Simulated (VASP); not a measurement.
# FeNi (P4/mmm) in VASP: a series of runs, part 2 of 2

VASP 6.6.1. Earlier steps stand in the parts before.

## Step 3: Single point, PBE, collinear spin, ferromagnetic start

Contents of INCAR:

```
ALGO     = Normal         # electronic algorithm
EDIFF    = 1E-6           # SCF threshold, eV
ENCUT    = 520            # plane-wave cutoff, eV
GGA      = PE             # functional
ISIF     = 2              # what is computed and relaxed
ISMEAR   = -1             # smearing method
ISPIN    = 2              # spin polarisation
LASPH    = True           # aspherical terms in the spheres
LCHARG   = True           # write CHGCAR
LELF     = True           # ELF
LMAXMIX  = 4              # l up to which the mixer works
LORBIT   = 11             # projections on sites
LREAL    = False          # projectors in reciprocal space
LVHAR    = True         
LWAVE    = False          # write WAVECAR
MAGMOM   = 2.4 0.7        # initial moments
NBANDS   = 20             # bands
NELM     = 150            # most SCF steps
PREC     = Accurate       # precision mode
SIGMA    = 0.1            # smearing width, eV
```

Contents of KPOINTS:

```
k-points
0
Gamma
  14 14 9
```

Contents of POSCAR:

```
FeNi
1.0
    2.5070000000      0.0000000000      0.0000000000
    0.0000000000      2.5070000000      0.0000000000
    0.0000000000      0.0000000000      3.5902539038
Fe Ni
1 1
Direct
    0.0000000000      0.0000000000      0.0000000000
    0.5000000000      0.5000000000      0.5000000000
```

Potentials or basis: VASP PAW PBE potentials, release 64 (Fe, Ni).

Run with:

```bash
$ cat potpaw_PBE.64/Fe/POTCAR potpaw_PBE.64/Ni/POTCAR > POTCAR
$ mpirun -np 1 vasp_std > vasp.out
```

OUTCAR:

```text
EDIFF = 1E-6
   ENCUT = 520
   GGA = PE
   ISIF = 2
   ISMEAR = -1
   ISPIN = 2
   LASPH = True
   LORBIT = 11
   LREAL = False
   NELM = 150
   PREC = Accurate

 ion  position               nearest neighbor table
   1  0.000  0.000  0.000-   2 2.52   2 2.52   2 2.52   2 2.52   2 2.52   2 2.52   2 2.52   2 2.52

   2  0.500  0.500  0.500-   1 2.52   1 2.52   1 2.52   1 2.52   1 2.52   1 2.52   1 2.52   1 2.52

  LATTYP: Found a simple tetragonal cell.
 ALAT       =     2.5070000000
 C/A-ratio  =     1.4320917047

  Lattice vectors:

 A1 = (   2.5070000000,   0.0000000000,   0.0000000000)
 A2 = (   0.0000000000,   2.5070000000,   0.0000000000)
 A3 = (   0.0000000000,   0.0000000000,   3.5902539038)

Analysis of symmetry for initial positions (statically):
=====================================================================
 Subroutine PRICEL returns:
 Original cell was already a primitive cell.

 Routine SETGRP: Setting up the symmetry group for a
 simple tetragonal supercell.

[... 751 lines left out ...]
      5       6.2435      1.00000
      6       6.5982      0.99994
[... 541 lines left out ...]
     19      29.9884      0.00000
     20      33.8713      0.00000

 [... further k-points ...]

------------------------ aborting loop because EDIFF is reached ----------------------------------------

  FORCE on cell =-STRESS in cart. coord.  units (eV):
  Direction    XX          YY          ZZ          XY          YZ          ZX
  --------------------------------------------------------------------------------------
  -------------------------------------------------------------------------------------
  Total        0.1065114      0.1065114      0.0158677     -0.0000000      0.0000000      0.0000000
  in kB        7.5626333      7.5626333      1.1266558     -0.0000000      0.0000000      0.0000000
  external PRESSURE =       5.4173075 kB  Pullay stress =       0.0000000 kB

 VOLUME and BASIS-vectors are now :
 -----------------------------------------------------------------------------
  energy-cutoff  :      520.00
  volume of cell :       22.56
      direct lattice vectors                 reciprocal lattice vectors
     2.507000000  0.000000000  0.000000000     0.398883127  0.000000000  0.000000000
     0.000000000  2.507000000  0.000000000     0.000000000  0.398883127  0.000000000
     0.000000000  0.000000000  3.590253904     0.000000000  0.000000000  0.278531833

 POSITION                                       TOTAL-FORCE (eV/Angst)
 -----------------------------------------------------------------------------------
      0.00000      0.00000      0.00000         0.000000      0.000000      0.000000
      1.25350      1.25350      1.79513         0.000000      0.000000      0.000000
 -----------------------------------------------------------------------------------
    total drift:                               -0.000000      0.000000      0.000000

  FREE ENERGIE OF THE ION-ELECTRON SYSTEM (eV)
  ---------------------------------------------------
  free  energy   TOTEN  =       -13.8641470890 eV

  energy  without entropy=      -13.8182275385  energy(sigma->0) =      -13.84118731

 total charge

# of ion       s       p       d       tot
------------------------------------------
    1        0.473   0.502   6.190   7.164
    2        0.514   0.528   8.313   9.355
--------------------------------------------------
tot          0.987   1.030  14.503  16.519

 magnetization (x)

# of ion       s       p       d       tot
------------------------------------------
    1        0.001  -0.022   2.649   2.627
    2       -0.028  -0.065   0.710   0.617
--------------------------------------------------
tot         -0.028  -0.087   3.359   3.244
```

OSZICAR:

```text
N       E                     dE             d eps       ncg     rms          rms(c)
DAV:   1     0.847169624142E+02    0.84717E+02   -0.80607E+03 15768   0.120E+03
DAV:   2    -0.114316824950E+02   -0.96149E+02   -0.86408E+02 14596   0.217E+02
DAV:   3    -0.159179787106E+02   -0.44863E+01   -0.42853E+01 16228   0.566E+01
DAV:   4    -0.159647149829E+02   -0.46736E-01   -0.46702E-01 16288   0.535E+00
DAV:   5    -0.159657963291E+02   -0.10813E-02   -0.10813E-02 16140   0.806E-01    0.149E+01
DAV:   6    -0.143288879490E+02    0.16369E+01   -0.82453E+00 15984   0.593E+01    0.102E+01
DAV:   7    -0.146434098322E+02   -0.31452E+00   -0.35188E+00 18016   0.464E+01    0.140E+01
DAV:   8    -0.138857756845E+02    0.75763E+00   -0.20335E+00 18640   0.341E+01    0.424E+00
DAV:   9    -0.138746311876E+02    0.11144E-01   -0.78005E-02 20584   0.506E+00    0.203E+00
DAV:  10    -0.138644057638E+02    0.10225E-01   -0.12152E-02 21964   0.236E+00    0.719E-01
DAV:  11    -0.138640182980E+02    0.38747E-03   -0.18892E-03 22172   0.656E-01    0.253E-01
DAV:  12    -0.138641819174E+02   -0.16362E-03   -0.36501E-04 21656   0.344E-01    0.103E-01
DAV:  13    -0.138641469861E+02    0.34931E-04   -0.47276E-05 22052   0.153E-01    0.387E-02
DAV:  14    -0.138641470329E+02   -0.46818E-07   -0.12056E-05 20788   0.664E-02    0.122E-02
DAV:  15    -0.138641470890E+02   -0.56121E-07   -0.13667E-06 10756   0.185E-02
   1 F= -.13864147E+02 E0= -.13841187E+02  d E =-.459196E-01  mag=     3.2336
```

It took 1.8 min on 1 thread of Intel Xeon 8259CL, shared host; peak memory 0.24 GiB.

What came out:

| Property | Result |
| --- | --- |
| Free energy | -13.8641 eV |
| Pressure | 0.5 GPa |
| Net moment | 3.23 μB per cell |
| Site moments | Fe +2.63; Ni +0.62 μB |
| Valence electrons inside the program's atomic spheres | Fe 7.16; Ni 9.36 |
